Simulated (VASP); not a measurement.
OSZICAR of a static VASP run on fcc Al with (111) planes slid along <112>, unrelaxed:

### OSZICAR
```
       N       E                     dE             d eps       ncg     rms          rms(c)
DAV:   1    -0.332526509534E+02   -0.33253E+02   -0.66383E-04  4606   0.103E-01    0.230E-02
DAV:   2    -0.332535749776E+02   -0.92402E-03   -0.99635E-03  4954   0.410E-01    0.772E-02
DAV:   3    -0.332525622548E+02    0.10127E-02   -0.68463E-03  4964   0.348E-01    0.644E-03
DAV:   4    -0.332525639441E+02   -0.16893E-05   -0.11595E-04  4640   0.449E-02    0.328E-03
DAV:   5    -0.332525646746E+02   -0.73052E-06   -0.92200E-06  4388   0.112E-02
   1 F= -.33252565E+02 E0= -.33252375E+02  d E =-.568747E-03
```

### Question
Which electronic solver shows in the log?

### Answer
It is blocked Davidson (ALGO = Normal, or the opening steps of other solvers). The INCAR had ALGO = Normal.

### Question
Can the final energy be trusted as converged?

### Answer
The electronic loop converged, but the energy should be checked with more bands before it is trusted. The settings were EDIFF = 1E-6, NELM = 100 (PBE GGA, plane waves, VASP's PBE PAW potentials (set 64)).

The cell is a nine-atom supercell of fcc Al with a slip between (111) planes. Atoms across the slip are only 2.37 Å apart, against 2.86 Å elsewhere, and forces reach 1.8 eV/Å, so this isn't the energy of perfect or relaxed Al. VASP warned that the highest band is occupied, so more bands are needed.
